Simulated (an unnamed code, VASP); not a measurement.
# SbAs in two plane-wave programs, part 2 of 2

One calculation is typed for both programs; each brings its own data sets. How far apart do they land? The cell is generated by rule, not measured, and may not be a known phase. The cell is taken from a series of runs on this material, whose earlier steps may have relaxed, scaled, displaced or heated it; both programs get it as it stands.

VASP 6.6.1 and the unnamed code.

So far. Step 2 (VASP: single point, PBEsol, pair 1): The run ends at a pressure of -0.35 GPa, with forces up to 0.18 eV/Å. Step 3 (unnamed code: single point, PBEsol, pair 1): The run ends at a pressure of -0.48 GPa, with forces up to 0.18 eV/Å.

## Step 5: VASP: single point, PBEsol, pair 2

Level of this step: PBEsol; plane waves and PAW (Sb, As); invented cell (VASP).

A single point takes one fixed geometry, so differences don't come from the geometry; what else differs is listed under the comparison.

INCAR reads:

```
SYSTEM = SbAs
PREC = Accurate
ENCUT = 500
EDIFF = 1E-06
NELM = 120
ISMEAR = 1
SIGMA = 0.2
LREAL = .FALSE.
ALGO = Normal
GGA = PS
NBANDS = 28
LORBIT = 11
LWAVE = .FALSE.
LCHARG = .FALSE.
ISIF = 2
LASPH = .TRUE.
GGA_COMPAT = .FALSE.
KPAR = 2
```

POSCAR reads:

```
SbAs
1.0
    0.0000000000      3.2138340659      3.2138340659
   -6.4276681319      0.0000000000      0.0000000000
    0.0000000000     -6.4276681319      6.4276681319
Sb As
4 4
Direct
    0.0000000000      0.0000000000      0.0218191788
    0.0000000000      0.0000000000      0.4781808212
    0.5000000000      0.5464752843      0.2500000000
    0.5000000000      0.4535247157      0.7500000000
    0.5000000000      0.7500000000      0.9773009926
    0.5000000000      0.7500000000      0.5226990074
    0.0000000000      0.2997847732      0.2500000000
    0.0000000000      0.2002152268      0.7500000000
```

KPOINTS reads:

```
Automatic mesh
0
Gamma
8 6 4
0 0 0
```

PAW data sets: Sb and As (PBE family, release 64).

Run with:

```sh
mpirun -np 2 vasp_std
```

Numbers of over 12 decimals in the logs are rounded to 6 here.

Log:

```text
[banner, memory and clock lines left out]
running    2 mpi-ranks, on    1 nodes
[...]
[... a notice as in an earlier step ...]

 LDA part: xc-table for (Slater+PW92), standard interpolation
 POSCAR, INCAR and KPOINTS ok, starting setup
[...]
entering main loop
       N       E                     dE             d eps       ncg     rms          rms(c)
DAV:   1     0.183342701825E+03    0.18334E+03   -0.13444E+04  3360   0.108E+03
DAV:   2    -0.168819104298E+02   -0.20022E+03   -0.19506E+03  4100   0.175E+02
DAV:   3    -0.356798225836E+02   -0.18798E+02   -0.18409E+02  4144   0.565E+01
DAV:   4    -0.361772048742E+02   -0.49738E+00   -0.49308E+00  4280   0.955E+00
[...]
DAV:  11    -0.358248775821E+02   -0.20829E-04   -0.42932E-05  3816   0.284E-02    0.895E-03
DAV:  12    -0.358248792507E+02   -0.16686E-05   -0.44697E-06  4044   0.975E-03    0.385E-03
DAV:  13    -0.358248798178E+02   -0.56719E-06   -0.11501E-06  2224   0.464E-03
   1 F= -.35824880E+02 E0= -.35820838E+02  d E =-.121269E-01
```

Hardware: 2 MPI ranks of Intel Xeon 6975P-C (Granite Rapids), shared host.

From OUTCAR (step 5):

```text
  Total       -0.9558249     -2.0801647     -2.0801647      0.0000000     -0.0275548      0.0000000
  in kB       -5.7667165    -12.5501225    -12.5501225      0.0000000     -0.1662446      0.0000000
  external PRESSURE =     -10.2889872 kB  Pullay stress =       0.0000000 kB

 POSITION                                       TOTAL-FORCE (eV/Angst)
 -----------------------------------------------------------------------------------
      0.00000     -0.14025      0.14025         0.105919     -0.047674      0.047674
      0.00000     -3.07359      3.07359         0.105919      0.047674     -0.047674
     -3.51256     -0.00000      3.21383        -0.144955      0.000000      0.000000
     -2.91511     -3.21383      6.42767         0.191101      0.000000      0.000000
     -4.82075     -4.67485      7.88868        -0.006773     -0.036195      0.036195
     -4.82075     -1.75282      4.96665        -0.006773      0.036195     -0.036195
     -1.92692     -1.60692      1.60692        -0.148298      0.000000      0.000000
     -1.28692     -4.82075      4.82075        -0.096139     -0.000000     -0.000000
 -----------------------------------------------------------------------------------
    total drift:                                0.000036      0.000000     -0.000000

  FREE ENERGIE OF THE ION-ELECTRON SYSTEM (eV)
  ---------------------------------------------------
  free  energy   TOTEN  =       -35.8248798178 eV

  energy  without entropy=      -35.8127528957  energy(sigma->0) =      -35.82083751

[... 2 parts as in an earlier step ...]

[... 1 further part left out ...]
[key lines of the parts left out:]
E-fermi :   3.8613
```

The run ends at a pressure of -1.03 GPa, with forces up to 0.19 eV/Å.

## Step 6: unnamed code: single point, PBEsol, pair 2

The same cell, functional, mesh and smearing now go to the unnamed code, which takes its cutoff from its data sets.

The cell is taken from a series of runs on this material, whose earlier steps may have relaxed, scaled, displaced or heated it; both programs get it as it stands.

input.yaml reads:

```yaml
crystal:
  lattice:
    - [0.0, 3.2138340659, 3.2138340659]
    - [-6.4276681319, 0.0, 0.0]
    - [0.0, -6.4276681319, 6.4276681319]
  atoms:
    - { symbol: Sb, position: [0.0, 0.0, 0.0218191788] }
    - { symbol: Sb, position: [0.0, 0.0, 0.4781808212] }
    - { symbol: Sb, position: [0.5, 0.5464752843, 0.25] }
    - { symbol: Sb, position: [0.5, 0.4535247157, 0.75] }
    - { symbol: As, position: [0.5, 0.75, -0.0226990074] }
    - { symbol: As, position: [0.5, 0.75, 0.5226990074] }
    - { symbol: As, position: [0.0, 0.2997847732, 0.25] }
    - { symbol: As, position: [0.0, 0.2002152268, 0.75] }
kpoints:
  mp_grid: { grid: [8, 6, 4] }
hamiltonian:
  xc: pbesol
scf:
  occupations: { method: methfessel_paxton, width: 0.2 }
output:
  forces: true
  stress: true
  eigenvalues: true
```

Run with:

```sh
dft run input.yaml --threads 4 --pin off --max-ram 7168MiB --backend cpu --events-out ev --progress --plain --runs-dir out
```

Log:

```text
[...]
Crystal: 8 atoms, lattice volume = 265.559 Å³
Basis set: ecut = 420 eV, 5197 PW (Γ), exchange–correlation on 64×90×128 points (8 copies of the dense FFT grid, shifted against one another)
Bands: 72, of which v1, the nominal top of the filled ones, is band 60 counted from 1 (59 counted from 0)
Symmetry: 4 space group operations
[...]
k-points: 60 of 192 (time reversal used)
[...]
k-point 0: bands = [... 56 lower, 5.0057, 5.9778, 6.0418, 6.2663, 6.3805, 7.5256, 7.6212, 7.6822, ... 8 higher]
  k-point 1: bands = [... 56 lower, 5.1862, 5.8809, 6.1086, 6.3138, 6.8378, 7.7174, 7.7556, 7.8861, ... 8 higher]
  k-point 2: bands = [... 56 lower, 5.4962, 5.5982, 6.1715, 6.2539, 7.8484, 7.9606, 7.9802, 8.0271, ... 8 higher]
  k-point 59: bands = [... 56 lower, 5.9037, 5.9527, 6.6508, 6.7442, 7.9231, 7.9815, 8.5933, 8.7121, ... 8 higher]
[key lines of the parts left out:]
SCF converged after 7 iterations
Free energy (F): -44881.560193 eV
Fermi energy:    6.848698 eV
P = ⅓ Tr σ = -1.1443 GPa (-11.443 kbar)
```

Elapsed: 19 s, on 4 threads of Arm Neoverse V2, shared host; peak memory 1.1 GiB.

The run ends at a pressure of -1.14 GPa, with forces up to 0.19 eV/Å.

## Step 7: Differences

What differs besides the data sets and the points named for the pairs above, as far as they apply: the data sets hold 120 valence electrons in the unnamed code (on its default PAW (the set named soft_2) files) and 40 in VASP. Total energies have different zeros and are not compared.

Compared:

```
      quantity  unnamed  VASP  difference
pressure (GPa)   -1.14  -1.03       -0.12
```

Forces (eV/Å; atoms numbered as in POSCAR):

```
atom        unnamed x, y, z           VASP x, y, z
 Sb1   0.109, -0.036, 0.036   0.106, -0.048, 0.048
 Sb2   0.109, 0.036, -0.036   0.106, 0.048, -0.048
 Sb3   -0.137, 0.000, 0.000   -0.145, 0.000, 0.000
 Sb4    0.191, 0.000, 0.000    0.191, 0.000, 0.000
 As5  -0.008, -0.042, 0.042  -0.007, -0.036, 0.036
 As6  -0.008, 0.042, -0.042  -0.007, 0.036, -0.036
 As7   -0.156, 0.000, 0.000   -0.148, 0.000, 0.000
 As8   -0.099, 0.000, 0.000   -0.096, 0.000, 0.000
```

The forces differ by 5.8 meV/Å r.m.s., which is 8.0 % of the r.m.s. force of 0.072 eV/Å (both taken over all components).

## Step 8: VASP: single point, PBEsol, pair 3

With cell and atoms fixed, the geometry can't cause a difference; cores, projectors, grids and the points listed under the comparison can.

INCAR is that of step 5.

POSCAR reads:

```
SbAs
1.0
    0.0000000000      3.2138340659      3.2138340659
   -6.4276681319      0.0000000000      0.0000000000
    0.0000000000     -6.4276681319      6.4276681319
Sb As
4 4
Direct
    0.0000000000      0.0000000000      0.0306832202
    0.0000000000      0.0000000000      0.4693167798
    0.5000000000      0.5653558686      0.2500000000
    0.5000000000      0.4346441314      0.7500000000
    0.5000000000      0.7500000000      0.9680795208
    0.5000000000      0.7500000000      0.5319204792
    0.0000000000      0.3200098373      0.2500000000
    0.0000000000      0.1799901627      0.7500000000
```

KPOINTS is that of step 5.

Run with:

```sh
mpirun -np 2 vasp_std
```

Log:

```text
[... set-up lines as in an earlier step ...]
 entering main loop
       N       E                     dE             d eps       ncg     rms          rms(c)
DAV:   1     0.182869765104E+03    0.18287E+03   -0.13428E+04  3360   0.108E+03
DAV:   2    -0.171063847778E+02   -0.19998E+03   -0.19483E+03  4108   0.175E+02
DAV:   3    -0.357166871955E+02   -0.18610E+02   -0.18256E+02  4152   0.565E+01
DAV:   4    -0.361903368223E+02   -0.47365E+00   -0.46944E+00  4284   0.943E+00
[...]
DAV:  11    -0.358470284320E+02   -0.26897E-04   -0.56562E-05  3756   0.341E-02    0.111E-02
DAV:  12    -0.358470316784E+02   -0.32465E-05   -0.74601E-06  4184   0.124E-02    0.433E-03
DAV:  13    -0.358470324795E+02   -0.80105E-06   -0.16043E-06  2432   0.557E-03
   1 F= -.35847032E+02 E0= -.35840129E+02  d E =-.207094E-01
```

From OUTCAR (step 8):

```text
  Total       -2.5428345     -4.0294004     -4.0294004      0.0000000     -0.1318251      0.0000000
  in kB      -15.3415181    -24.3103196    -24.3103196      0.0000000     -0.7953320      0.0000000
  external PRESSURE =     -21.3207191 kB  Pullay stress =       0.0000000 kB

 POSITION                                       TOTAL-FORCE (eV/Angst)
 -----------------------------------------------------------------------------------
      0.00000     -0.19722      0.19722         0.149577      0.005007     -0.005007
      0.00000     -3.01661      3.01661         0.149577     -0.005007      0.005007
     -3.63392     -0.00000      3.21383        -0.170409      0.000000      0.000000
     -2.79375     -3.21383      6.42767         0.127563      0.000000      0.000000
     -4.82075     -4.61558      7.82941        -0.015505     -0.112499      0.112499
     -4.82075     -1.81209      5.02593        -0.015505      0.112499     -0.112499
     -2.05692     -1.60692      1.60692        -0.050171      0.000000     -0.000000
     -1.15692     -4.82075      4.82075        -0.175127      0.000000      0.000000
 -----------------------------------------------------------------------------------
    total drift:                                0.000128     -0.000000      0.000000

  FREE ENERGIE OF THE ION-ELECTRON SYSTEM (eV)
  ---------------------------------------------------
  free  energy   TOTEN  =       -35.8470324795 eV

  energy  without entropy=      -35.8263230768  energy(sigma->0) =      -35.84012935

[... 2 parts as in an earlier step ...]

[... 1 further part left out ...]
[key lines of the parts left out:]
E-fermi :   3.8094
```

The run ends at a pressure of -2.13 GPa, with forces up to 0.18 eV/Å.

## Step 9: unnamed code: single point, PBEsol, pair 3

The same cell, functional, mesh and smearing now go to the unnamed code, which takes its cutoff from its data sets.

The cell is taken from a series of runs on this material, whose earlier steps may have relaxed, scaled, displaced or heated it; both programs get it as it stands.

input.yaml, the sections that differ from step 6:

```yaml
crystal:
  lattice:
    - [0.0, 3.2138340659, 3.2138340659]
    - [-6.4276681319, 0.0, 0.0]
    - [0.0, -6.4276681319, 6.4276681319]
  atoms:
    - { symbol: Sb, position: [0.0, 0.0, 0.0306832202] }
    - { symbol: Sb, position: [0.0, 0.0, 0.4693167798] }
    - { symbol: Sb, position: [0.5, 0.5653558686, 0.25] }
    - { symbol: Sb, position: [0.5, 0.4346441314, 0.75] }
    - { symbol: As, position: [0.5, 0.75, -0.0319204792] }
    - { symbol: As, position: [0.5, 0.75, 0.5319204792] }
    - { symbol: As, position: [0.0, 0.3200098373, 0.25] }
    - { symbol: As, position: [0.0, 0.1799901627, 0.75] }
# kpoints, hamiltonian, scf, output: as in step 6
```

Run with:

```sh
dft run input.yaml --threads 4 --pin off --max-ram 7168MiB --backend cpu --events-out ev --progress --plain --runs-dir out
```

Log:

```text
[...]
Crystal: 8 atoms, lattice volume = 265.559 Å³
Basis set: ecut = 420 eV, 5197 PW (Γ), exchange–correlation on 64×90×128 points (8 copies of the dense FFT grid, shifted against one another)
Bands: 72, of which v1, the nominal top of the filled ones, is band 60 counted from 1 (59 counted from 0)
Symmetry: 4 space group operations
[...]
k-points: 60 of 192 (time reversal used)
[...]
k-point 0: bands = [... 56 lower, 5.0730, 5.8069, 5.9933, 6.1262, 6.5441, 7.5077, 7.6653, 7.7362, ... 8 higher]
  k-point 1: bands = [... 56 lower, 5.2702, 5.8774, 5.9566, 6.3606, 6.7406, 7.7598, 7.8203, 7.8514, ... 8 higher]
  k-point 2: bands = [... 56 lower, 5.5479, 5.6940, 6.0910, 6.1806, 7.7662, 7.8124, 8.0066, 8.0736, ... 8 higher]
  k-point 59: bands = [... 56 lower, 5.7193, 5.7744, 6.7254, 6.8748, 7.7367, 7.8562, 8.4384, 8.6366, ... 8 higher]
[key lines of the parts left out:]
SCF converged after 7 iterations
Free energy (F): -44881.577502 eV
Fermi energy:    6.798009 eV
P = ⅓ Tr σ = -2.2325 GPa (-22.325 kbar)
```

Run time: 19 s. Hardware: 4 threads of Arm Neoverse V2, shared host; peak memory 1.1 GiB.

The run ends at a pressure of -2.23 GPa, with forces up to 0.18 eV/Å.

## Step 10: Differences

What differs besides the data sets and the points named for the pairs above, as far as they apply: the data sets hold 120 valence electrons in the unnamed code (on its default PAW (the set named soft_2) files) and 40 in VASP. Total energies have different zeros and are not compared.

Compared:

| quantity | unnamed code | VASP | difference |
| --- | --- | --- | --- |
| pressure (GPa) | -2.23 | -2.13 | -0.10 |

Forces (eV/Å; atoms numbered as in POSCAR):

```csv
atom,"unnamed code x, y, z","VASP x, y, z"
Sb1,"0.153, 0.017, -0.017","0.150, 0.005, -0.005"
Sb2,"0.153, -0.017, 0.017","0.150, -0.005, 0.005"
Sb3,"-0.158, 0.000, 0.000","-0.170, 0.000, 0.000"
Sb4,"0.129, 0.000, 0.000","0.128, 0.000, 0.000"
As5,"-0.018, -0.119, 0.119","-0.016, -0.112, 0.112"
As6,"-0.018, 0.119, -0.119","-0.016, 0.112, -0.112"
As7,"-0.060, 0.000, 0.000","-0.050, 0.000, 0.000"
As8,"-0.181, 0.000, 0.000","-0.175, 0.000, 0.000"
```

The forces differ by 6.7 meV/Å r.m.s., which is 7.8 % of the r.m.s. force of 0.085 eV/Å (both taken over all components).

## Step 11: Outcome

* r.m.s. force difference (single point, PBEsol, pair 1): 4.4 meV/Å
* r.m.s. force difference (single point, PBEsol, pair 2): 5.8 meV/Å
* r.m.s. force difference (single point, PBEsol, pair 3): 6.7 meV/Å

What this shows: The r.m.s. force difference is 6.7 meV/Å (single point, PBEsol, pair 3), within the 12 meV/Å picked in this series as the mark of a large difference. The data sets hold unlike numbers of valence electrons (120 in the unnamed code and 40 in VASP), so part of the differences may come from the potentials. 2 further pairs of this series are not shown here. How closely two codes agree says nothing of how well the functional describes the real material.

[Lines on the potential files, build, host, timing and source positions are cut from VASP's logs without a mark.]

[Logs are printed without paths, hosts, clocks, repeated set-up lines and the standing remarks that a program may print on its own settings, such as how far it seeks lower states.]

[Hosts, paths, dates, database ids (printed as entryN), source tags and the programs' standing remarks are cut or masked in the printed files.]

[VASP runs that did not converge can be left out without a line of their own.]
